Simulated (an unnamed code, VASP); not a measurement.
# NaSnF3: VASP beside the unnamed code, part 2 of 2

Aim: how closely do two programs agree when they are given the same cell, functional and k mesh? The cell is generated by rule, not measured, and may not be a known phase. Of the first pair: The cell is taken from a series of runs on this material, whose earlier steps may have relaxed, scaled, displaced or heated it; both programs get it as it stands.

VASP 6.6.1 and the unnamed code.

So far: Set-up; VASP: relaxation of cell and atoms, LDA, pair 1.

### 3. The unnamed code: relaxation of cell and atoms, LDA, pair 1

Level of this step: the unnamed code beside VASP: Kohn-Sham DFT, plane waves, LDA (unnamed code).

The unnamed code runs on its PAW soft_1 files.

The same cell, functional (in two slightly different forms) and mesh now go to the unnamed code, which takes its cutoff from its data sets.

input.yaml

```yaml
crystal:
  lattice:
    - [8.9287124821, 0.0, 0.0]
    - [0.0, 4.2720020591, 0.0]
    - [0.0, 0.0, 4.7490702201]
  atoms:
    - { symbol: Na, position: [0.0, 0.0, 0.0] }
    - { symbol: Na, position: [0.5, 0.0, 0.0] }
    - { symbol: Sn, position: [0.25, 0.5, 0.4878420069] }
    - { symbol: Sn, position: [0.75, 0.5, 0.5121579931] }
    - { symbol: F, position: [0.0, 0.5, 0.5] }
    - { symbol: F, position: [0.5, 0.5, 0.5] }
    - { symbol: F, position: [0.25, 0.5, 0.0496123067] }
    - { symbol: F, position: [0.75, 0.5, 0.9503876933] }
    - { symbol: F, position: [0.25, 0.0, 0.3321466849] }
    - { symbol: F, position: [0.75, 0.0, 0.6678533151] }
kpoints:
  mp_grid: { grid: [4, 6, 6] }
hamiltonian:
  xc: lda
  pseudopotentials: { kind: paw, paw: { folder: soft_1 }, xc_functional: pbe }
scf:
  occupations: { method: fixed }
output:
  forces: true
  stress: true
  eigenvalues: true
relax:
  adjacent_minimum: "off"
  f_tol: 0.001
  max_steps: 60
  cell: { stress_tol: 0.01 }
```

Command:

```console
> dft run input.yaml --threads 8 --pin off --max-ram 16384MiB --backend cpu --events-out ev --progress --plain --runs-dir out
```

Numbers of over 12 decimals in the logs are rounded to 6 here.

The program printed:

```text
Engine: dft, aarch64-unknown-linux-gnu
Pseudopotentials: kind: paw
Pseudopotential: Na, paw, valence charge 9, recommended cutoff 420 eV (normal), soft_1/Na.paw
Pseudopotential: Sn, paw, valence charge 14, recommended cutoff 420 eV (normal), soft_1/Sn.paw
Pseudopotential: F, paw, valence charge 7, recommended cutoff 420 eV (normal), soft_1/F.paw
Functional definition: SPW92
  exchange = slater_x
  correlation = pw_c
Crystal: 10 atoms, lattice volume = 181.146 Å³
Basis set: ecut = 420 eV, 3537 PW (Γ)
Bands: 54, of which v1, the nominal top of the filled ones, is band 44 counted from 1 (43 counted from 0)
Symmetry: 8 space group operations
Space group: Pmma (ITA 51), of the structure as read, at distance tolerance 5.7e-5 Å
k-points: 48 of 144
Non-local potential: Na, projectors of the file, l = 0: 3, l = 1: 2, l = 2: 1
Non-local potential: Sn, projectors of the file, l = 0: 2, l = 1: 2, l = 2: 2, l = 3: 1
Non-local potential: F, projectors of the file, l = 0: 2, l = 1: 2, l = 2: 1
PAW form: soft (Blöchl's): semilocal exchange-correlation on the pseudo side does not see the compensation charge
PAW frozen core: Na, regenerated for the run's functional, and the local potential with it (the file was generated under x = pbe(κ = 0.804, μ = 0.219515), c = pbe(β = 0.066725))
PAW frozen core: Sn, regenerated for the run's functional, and the local potential with it (the file was generated under x = pbe(κ = 0.804, μ = 0.219515), c = pbe(β = 0.066725))
PAW frozen core: F, regenerated for the run's functional, and the local potential with it (the file was generated under x = pbe(κ = 0.804, μ = 0.219515), c = pbe(β = 0.066725))
PAW one-centre angular grid: Na, 110 points (default); XC on 64 Gauss nodes
PAW one-centre angular grid: Sn, 590 points (default); XC on 64 Gauss nodes
PAW one-centre angular grid: F, 110 points (default); XC on 64 Gauss nodes
Initial density: superposition of atomic densities (chi_scale 0.1, normalization cell, long waves kept (reshape's long-wave potential 0.03 eV rms))
Initial wavefunctions: pseudopotential atomic-orbital guess
Functional: x = slater, c = lda
SCF iter   1: F=—  HF=-19470.500421 eV  |F-HF|=—  |Δ(HF+E_count)|=         —  Δρ=1.47e-1  dr2=3.30e1  ethr=3.10e-3  ⟨swp⟩=4.3  Hψ=9058  notcnv=0  defer=361
preconditioner: auto → Resta (q_TF=auto, 2.419 Å⁻¹)  ε∞=5.7  [insulator: Δε(μ)=0.934 eV  Ē_g=8.040 eV  n_scr=38 (ndim 8)  ℏωp=17.4 eV  f_vac=0.077  ε∞_Penn≈5.7]
SCF iter   2: F=—  HF=-19461.532397 eV  |F-HF|=—  |Δ(HF+E_count)|=    8.97e0  Δρ=5.58e-2  dr2=3.88e0  ethr=3.10e-3  ⟨swp⟩=4.1  Hψ=6416  notcnv=0  defer=358
SCF iter   3: F=—  HF=-19460.564097 eV  |F-HF|=—  |Δ(HF+E_count)|=   9.68e-1  Δρ=2.05e-2  dr2=1.10e0  ethr=3.10e-3  ⟨swp⟩=2.0  Hψ=3968  notcnv=0  defer=358
SCF iter   4: F=—  HF=-19460.127709 eV  |F-HF|=—  |Δ(HF+E_count)|=   4.36e-1  Δρ=6.55e-3  dr2=1.42e-1  ethr=1.24e-3  ⟨swp⟩=2.8  Hψ=4880  notcnv=0  defer=375
SCF iter   5: F=—  HF=-19460.065271 eV  |F-HF|=—  |Δ(HF+E_count)|=   6.24e-2  Δρ=1.78e-3  dr2=8.62e-3  ethr=1.61e-4  ⟨swp⟩=3.0  Hψ=5249  notcnv=0  defer=381
SCF iter   6: F=—  HF=-19460.065838 eV  |F-HF|=—  |Δ(HF+E_count)|=   5.67e-4  Δρ=9.35e-4  dr2=1.18e-3  ethr=9.80e-6  ⟨swp⟩=2.2  Hψ=4166  notcnv=0  defer=384
SCF iter   7: F=—  HF=-19460.065894 eV  |F-HF|=—  |Δ(HF+E_count)|=   5.61e-5  Δρ=6.32e-4  dr2=4.87e-4  ethr=1.34e-6  ⟨swp⟩=2.0  Hψ=4245  notcnv=0  defer=384
SCF iter   8: F=—  HF=-19460.065816 eV  |F-HF|=—  |Δ(HF+E_count)|=   7.79e-5  Δρ=9.02e-5  dr2=2.97e-5  ethr=5.54e-7  ⟨swp⟩=2.0  Hψ=3532  notcnv=0  defer=312
SCF iter   9: F=—  HF=-19460.065824 eV  |F-HF|=—  |Δ(HF+E_count)|=   8.54e-6  Δρ=2.97e-5  dr2=2.50e-6  ethr=3.37e-8  ⟨swp⟩=2.0  Hψ=3290  notcnv=0  defer=167
SCF iter  10: F=—  HF=-19460.065824 eV  |F-HF|=—  |Δ(HF+E_count)|=   1.96e-7  Δρ=2.35e-5  dr2=7.42e-7  ethr=2.84e-9  ⟨swp⟩=2.2  Hψ=4203  notcnv=0  defer=167
SCF iter  11: F=—  HF=-19460.065824 eV  |F-HF|=—  |Δ(HF+E_count)|=   6.79e-8  Δρ=1.18e-5  dr2=1.94e-7  ethr=8.43e-10  ⟨swp⟩=2.0  Hψ=4083  notcnv=0  defer=167
SCF iter  12: F=-19460.065824 eV  HF=-19460.065824 eV  |F-HF|=3.43e-9  |Δ(HF+E_count)|=   1.44e-8  Δρ=3.12e-6  dr2=2.36e-8  ethr=1.14e-10  ⟨swp⟩=12.9  Hψ=13001  notcnv=0
SCF 1 converged in 12 iterations: F = -19460.065824 eV  dr2 = 2.36e-8
  greatest PAW one-centre occupation: 0.999 electrons in one spin orbital (limit 2), on the Na atom at site 1 (counted from 0), in its partial waves of l = 0
relax step   1: F+E_penalty+E_count = -19460.06582409 eV  Δ(F+E_penalty+E_count) = +0.000e0 eV  max|allowed force component| = 7.165e-4 eV/Å  Δτ_max = 0.0000 Å  P = -0.003 GPa  Ω = 181.146 Å³  (12 SCF iters, dr2 threshold 1.00e-7 eV, accepted)
[...]
relax step   7: F+E_penalty+E_count = -19460.06588576 eV  Δ(F+E_penalty+E_count) = -3.158e-5 eV  max|allowed force component| = 1.032e-3 eV/Å  Δτ_max = 0.0016 Å  P = -0.003 GPa  Ω = 181.136 Å³  energy of the carried Pulay correction = +2.527e-5 eV  (7 SCF iters, dr2 threshold 2.93e-10 eV, accepted)
[...]
relax step   8: F+E_penalty+E_count = -19460.06590171 eV  Δ(F+E_penalty+E_count) = -1.595e-5 eV  max|allowed force component| = 1.551e-4 eV/Å  Δτ_max = 0.0002 Å  P = -0.000 GPa  Ω = 181.129 Å³  energy of the carried Pulay correction = +4.107e-5 eV  (6 SCF iters, dr2 threshold 6.65e-11 eV, accepted)
[...]
relax step   9: F+E_penalty+E_count = -19460.06583197 eV  Δ(F+E_penalty+E_count) = +6.974e-5 eV  max|allowed force component| = 1.587e-4 eV/Å  Δτ_max = 0.0000 Å  P = -0.001 GPa  Ω = 181.129 Å³  stress off target by 4.75e-3 GPa  SCF on the basis re-selected at this cell (its energy is not comparable with the rows above)  (5 SCF iters)
basis re-selected at this cell: Δ(F+E_penalty+E_count) = +6.974e-5 eV, ΔP = -0.000 GPa vs the last step (what re-selecting the basis moved, of the pressure what is left beyond the Pulay correction that the steps carried, after the strain that the cell walked since its last selection, with what the two solves' SCF thresholds leave and, on support functions, any second-order correction that the steps lacked; it is no m [...]
SCF converged after 5 iterations
Free energy (F): -19460.065832 eV
Harris-Foulkes:  -19460.065832 eV  (|F-HF|=7.28e-12)
Internal energy: -19460.065832 eV  (E = F + TS)
E sigma→0 (E₀):  -19460.065832 eV
Fermi energy:    4.893498 eV
--- Per-component energies (eV) ---
  E_band       = -1002.625924
  E_kinetic    = 1740.102937
  E_local      = -9549.572053  (includes V_loc(G=0)·N_el)
  E_nonlocal   = 1392.451072
  E_hartree    = 3769.995647
  E_xc         = -774.514122
  E_vxc        = -841.742647  (∫ρ·V_xc dr)
  E_paw        = -10146.500958  (= ΣΔE_a)
  E_vpaw       = -1283.861276  (= ΣTr[D̂ρ^β])
  E_aug_tail   = 0.004760  (compensation charges beyond the density's cutoff)
  E_ewald      = -5893.844187
  E_core_change = 1.811072  (= ΣΔE_core)
  E_smearing   = -0.000000  (= −TS)
  E_closure    = -0.000000  (closes the sum)
  Σ components = -19460.065832   (vs F -19460.065832, Δ=0.00e0)
--- Forces (eV/Å), atoms counted from 1 ---
  atom   1  Na     0.00000000     0.00000000     0.00000000
  atom   2  Na    -0.00000000     0.00000000     0.00000000
  atom   3  Sn     0.00000000     0.00000000    -0.00015873
  atom   4  Sn     0.00000000     0.00000000     0.00015873
  atom   5  F      0.00000000     0.00000000     0.00000000
  atom   6  F      0.00000000     0.00000000     0.00000000
  atom   7  F      0.00000000     0.00000000     0.00010377
  atom   8  F      0.00000000     0.00000000    -0.00010377
  atom   9  F      0.00000000     0.00000000     0.00001632
  atom  10  F      0.00000000     0.00000000    -0.00001632
  max |Σ_I F_I| component: 2.11e-29 eV/Å
--- Stress (GPa, compression-positive) ---
       -0.002368       0.000000       0.000000
        0.000000      -0.004569       0.000000
        0.000000       0.000000       0.004752
  P = ⅓ Tr σ = -0.0007 GPa (-0.007 kbar)
--- Band table (eV; the first three rows and the last of 48) ---
  k-point 0: bands = [... 40 lower, 0.6311, 0.6341, 1.0834, 3.3059, 6.6080, 6.9920, 9.4607, 9.7872, ... 6 higher]
  k-point 1: bands = [... 40 lower, 0.6050, 0.6206, 1.5289, 3.5161, 6.7092, 7.0500, 8.9690, 9.4903, ... 6 higher]
  k-point 2: bands = [... 40 lower, 0.5554, 0.5898, 2.4712, 4.0941, 6.8675, 6.9858, 7.9922, 8.7909, ... 6 higher]
  k-point 47: bands = [... 40 lower, 0.6330, 0.6330, 3.9688, 3.9688, 7.0942, 7.0942, 8.4861, 8.4861, ... 6 higher]
--- Relaxed structure (8 steps of the walk, 8 accepted, 1 SCFs on fresh bases) ---
  F+E_penalty+E_count = -19460.06583197 eV   max|allowed force component| = 1.587e-4 eV/Å   (the final SCF, on the basis selected at the relaxed cell)
  cell:  # Å, volume = 181.1289 Å³
    - [8.925643, 0.0, 0.0]
    - [0.0, 4.268663, 0.0]
    - [0.0, 0.0, 4.753970]
  atoms:
    - { symbol: Na, position: [0, 0, 0] }
    - { symbol: Na, position: [0.5, 0, 0] }
    - { symbol: Sn, position: [0.25, 0.5, 0.489289] }
    - { symbol: Sn, position: [0.75, 0.5, 0.510711] }
    - { symbol: F, position: [0, 0.5, 0.5] }
    - { symbol: F, position: [0.5, 0.5, 0.5] }
    - { symbol: F, position: [0.25, 0.5, 0.051700] }
    - { symbol: F, position: [0.75, 0.5, 0.948300] }
    - { symbol: F, position: [0.25, 0, 0.333913] }
    - { symbol: F, position: [0.75, 0, 0.666087] }
```

Elapsed: 52 s, on 8 threads of Arm Neoverse V2, shared host; peak memory 0.89 GiB.

In the SCF lines HF is the Harris–Foulkes energy and dr2 the Hartree energy of the density residual, in eV; the loop may stop once dr2 is under the threshold and the program's other checks hold. Hψ counts applications of the Hamiltonian.

### 4. Comparison

Known differences besides the potentials themselves: fixed occupations in the unnamed code, narrow Gaussian smearing in VASP; the data sets hold 88 valence electrons in the unnamed code (on its PAW soft_1 files) and 84 in VASP; the cutoff is 420 eV in the unnamed code and 600 eV in VASP; VASP's log shows a relativistic correction to its local exchange, the unnamed code's none; the unnamed code adds a Pulay correction to the stress that steers its cell, VASP none. Total energies have different zeros and are not compared.

Compared:

```csv
quantity,unnamed code,VASP,difference
volume (Å³),181.13,180.34,+0.44 %
"edge a after relaxation, in the typed setting (Å)",8.926,8.941,-0.17 %
"edge b after relaxation, in the typed setting (Å)",4.269,4.296,-0.63 %
"edge c after relaxation, in the typed setting (Å)",4.754,4.695,+1.25 %
```

### 5. The unnamed code: relaxation of cell and atoms, LDA, pair 2

The relaxed volume is the usual yardstick between codes: in a stiff, nearly cubic crystal its relative difference is about their pressure difference at one cell divided by the bulk modulus. This pair takes another cell of the material, with 5 atoms against 10 for the pair before.

The two relaxations start from unlike cells of this crystal, so only their ends are compared.

input.yaml, the sections that differ from step 3:

```yaml
crystal:
  lattice:
    - [4.5499099199, 0.0, 0.0]
    - [0.0, 4.5499099199, 0.0]
    - [0.0, 0.0, 4.5499099199]
  atoms:
    - { symbol: Na, position: [0.0178792348, -0.0178792348, -0.0178792348] }
    - { symbol: Sn, position: [0.5013245599, 0.4986754401, 0.4986754401] }
    - { symbol: F, position: [0.4621958853, 0.5378041147, -0.0456963478] }
    - { symbol: F, position: [0.4621958853, -0.0456963478, 0.5378041147] }
    - { symbol: F, position: [0.0456963478, 0.5378041147, 0.5378041147] }
kpoints:
  mp_grid: { grid: [12, 12, 12] }
relax:
  adjacent_minimum: "off"
  f_tol: 0.002
  max_steps: 120
  cell: { stress_tol: 0.03 }
# hamiltonian, scf, output: as in step 3
```

The program printed:

```text
[...]
Crystal: 5 atoms, lattice volume = 94.191 Å³
Basis set: ecut = 420 eV, 1839 PW (Γ)
Bands: 27, of which v1, the nominal top of the filled ones, is band 22 counted from 1 (21 counted from 0)
Symmetry: 6 space group operations
[...]
k-points: 189 of 1728 (time reversal used)
[...]
cell:  # Å, volume = 82.8111 Å³
    - [4.401860, 0.420273, 0.420273]
    - [0.420273, 4.401860, -0.420273]
    - [0.420273, -0.420273, 4.401860]
  atoms:
    - { symbol: Na, position: [0.041094, -0.041094, -0.041094] }
    - { symbol: Sn, position: [0.539193, 0.460807, 0.460807] }
    - { symbol: F, position: [0.431925, 0.568075, -0.045155] }
    - { symbol: F, position: [0.431925, -0.045155, 0.568075] }
    - { symbol: F, position: [0.045155, 0.568075, 0.568075] }
[key lines of the parts left out:]
SCF converged after 4 iterations
Free energy (F): -9730.723873 eV
Fermi energy:    3.681013 eV
P = ⅓ Tr σ = 0.0022 GPa (0.022 kbar)
```

It took 2.3 min on 8 threads of Arm Neoverse V2, shared host; peak memory 0.87 GiB.

### 6. VASP: relaxation of cell and atoms, LDA, pair 2

Its own start cell and the same functional (in two slightly different forms) and mesh now go to VASP, with its own data sets.

INCAR

```
SYSTEM = NaSnF3
PREC = Accurate
ENCUT = 600
EDIFF = 1E-07
NELM = 120
ISMEAR = 0
SIGMA = 0.01
LREAL = .FALSE.
ALGO = Normal
GGA = PW92
NBANDS = 27
LORBIT = 11
LWAVE = .FALSE.
LCHARG = .FALSE.
ISIF = 3
IBRION = 2
NSW = 80
EDIFFG = -0.005
LASPH = .TRUE.
GGA_COMPAT = .FALSE.
NELMIN = 4
EFERMI = MIDGAP
KPAR = 2
```

POSCAR

```
NaSnF3
1.0
    4.3908778915      0.4098811973      0.4098811973
    0.4098811973      4.3908778915     -0.4098811973
    0.4098811973     -0.4098811973      4.3908778915
Na Sn F
1 1 3
Direct
    0.0414766899      0.9585233101      0.9585233101
    0.5410515948      0.4589484052      0.4589484052
    0.4317843333      0.5682156667      0.9568048555
    0.4317843333      0.9568048555      0.5682156667
    0.0431951445      0.5682156667      0.5682156667
```

KPOINTS

```
Automatic mesh
0
Gamma
12 12 12
0 0 0
```

Potentials, in the order of the species: Na_pv, Sn_d and F (LDA family, release 64).

Command:

```console
> mpirun -np 2 vasp_std
```

The program printed:

```text
[banner, memory and clock lines left out]
running    2 mpi-ranks, on    1 nodes
[...]
[... a notice as in an earlier step ...]

 LDA part: xc-table for (Slater(with rela. corr.)+PW92), standard interpolation
 POSCAR, INCAR and KPOINTS ok, starting setup
[...]
entering main loop
       N       E                     dE             d eps       ncg     rms          rms(c)
DAV:   1     0.546092627576E+03    0.54609E+03   -0.22572E+04 10380   0.224E+03
DAV:   2     0.450267750113E+02   -0.50107E+03   -0.48279E+03 11720   0.588E+02
DAV:   3    -0.242594873809E+02   -0.69286E+02   -0.68375E+02 11241   0.204E+02
DAV:   4    -0.270791698654E+02   -0.28197E+01   -0.28117E+01 12035   0.434E+01
[...]
DAV:  12    -0.246149808175E+02   -0.19864E-05   -0.22753E-05 15153   0.434E-02    0.841E-03
DAV:  13    -0.246149809745E+02   -0.15696E-06   -0.35184E-06 13766   0.220E-02    0.225E-03
DAV:  14    -0.246149810002E+02   -0.25731E-07   -0.33894E-07 10982   0.470E-03
   1 F= -.24614981E+02 E0= -.24614981E+02  d E =-.246150E+02
[... from here on, the cycles between the ionic steps are left out ...]
   2 F= -.24615039E+02 E0= -.24615039E+02  d E =-.580414E-04
   3 F= -.24615052E+02 E0= -.24615052E+02  d E =-.711823E-04
   4 F= -.24615087E+02 E0= -.24615087E+02  d E =-.353103E-04
   5 F= -.24615104E+02 E0= -.24615104E+02  d E =-.515992E-04
   6 F= -.24615095E+02 E0= -.24615095E+02  d E =-.430971E-04
   7 F= -.24615107E+02 E0= -.24615107E+02  d E =-.548449E-04
   8 F= -.24615111E+02 E0= -.24615111E+02  d E =-.369551E-05
   9 F= -.24615112E+02 E0= -.24615112E+02  d E =-.532789E-05
[...]
reached required accuracy - stopping structural energy minimisation
```

From OUTCAR (step 6):

```text
  Total       -0.0074810     -0.0074810     -0.0074810      0.0004456     -0.0004456      0.0004456
  in kB       -0.1459702     -0.1459702     -0.1459702      0.0086948     -0.0086948      0.0086948
  external PRESSURE =      -0.1459702 kB  Pullay stress =       0.0000000 kB

 POSITION                                       TOTAL-FORCE (eV/Angst)
 -----------------------------------------------------------------------------------
      0.97300      3.82842      3.82842        -0.001764      0.001764      0.001764
      2.75504      2.04638      2.04638        -0.001409      0.001409      0.001409
      2.52494      2.27647      4.14271         0.000089     -0.000089     -0.002996
      2.52494      4.14271      2.27647         0.000089     -0.002996     -0.000089
      0.65870      2.27647      2.27647         0.002996     -0.000089     -0.000089
 -----------------------------------------------------------------------------------
    total drift:                               -0.000465      0.000465      0.000465

  FREE ENERGIE OF THE ION-ELECTRON SYSTEM (eV)
  ---------------------------------------------------
  free  energy   TOTEN  =       -24.6151123553 eV

  energy  without entropy=      -24.6151123553  energy(sigma->0) =      -24.61511236

[... 1 part as in an earlier step ...]

[... 3 further parts left out ...]
[key lines of the parts left out:]
E-fermi :   3.1597
```

The run keeps the 6 symmetry operations of its start, so it cannot find a distortion of lower symmetry.

### 7. Side by side

What differs besides the data sets and the points named for the pairs above, as far as they apply: the data sets hold 44 valence electrons in the unnamed code (on its PAW soft_1 files) and 42 in VASP. Total energies have different zeros and are not compared.

Compared:

```csv
quantity,unnamed code,VASP,difference
volume (Å³),82.81,82.11,+0.85 %
"edge a after relaxation, in the typed setting (Å)",4.442,4.427,+0.34 %
```

### 8. What came out

```yaml
difference_in_edge_c_after_relaxation_in_the_typed_setting_relaxation_of_cell_and_atoms_lda_pair_1: 1.2 %
difference_in_volume_relaxation_of_cell_and_atoms_lda_pair_2: 0.85 %
```

What this shows: The difference in edge c after relaxation, in the typed setting is 1.2 % (relaxation of cell and atoms, LDA, pair 1), at about the 1.2 % picked in this series as the mark of a large difference, as far as the stopping tolerances let one tell. The data sets hold unlike numbers of valence electrons (88 in the unnamed code and 84 in VASP and 44 in the unnamed code and 42 in VASP), so part of the differences may come from the potentials. How closely two codes agree says nothing of how well the functional describes the real material.

[Lines on the potential files, build, host, timing and source positions are cut from VASP's logs without a mark.]

[Logs are printed without paths, hosts, clocks, repeated set-up lines and the standing remarks that a program may print on its own settings, such as how far it seeks lower states.]

[Hosts, paths, dates, database ids (printed as entryN), source tags and the programs' standing remarks are cut or masked in the printed files.]

[VASP runs that did not converge can be left out without a line of their own.]
